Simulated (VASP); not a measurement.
Data:

```
CELL_PARAMETERS angstrom
      1.79501    -3.10904     0.00000
      1.79501     3.10904     0.00000
      0.00000     0.00000     5.78380
ATOMIC_POSITIONS crystal
  Sn 0.00000 0.00000 0.00000
  S  0.33333 0.66667 0.24782
  S  0.66667 0.33333 0.75218
```

All values below come from r2SCAN+rVV10, VASP's PBE PAW potentials (set 64) (plane waves; VASP). Settings: 520 eV cut-off, 7×7×4 Γ-centred mesh, Gaussian smearing of 0.050 eV, potentials Sn_d S.

Task: The ions and cell shape at fixed volume are relaxed. Which structure does the run end with?

Result: 
```
CELL_PARAMETERS angstrom
      1.81561    -3.14473     0.00000
      1.81561     3.14473     0.00000
      0.00000     0.00000     5.65326
ATOMIC_POSITIONS crystal
  Sn 0.00000 0.00000 0.00000
  S  0.33333 0.66667 0.25883
  S  0.66667 0.33333 0.74117
```
Space group P-3m1 (164), at a tolerance of 0.03 Å.

Task: How much energy does the relaxation gain?

Result: The energy (σ→0) changes by -14.2 meV/atom, in 7 ionic steps.

The compound is SnS2 in the 1T layered structure. This cell is one point of a volume scan, at 0.94 of the reference volume. Symmetry was kept, so distortions that lower it aren't found.
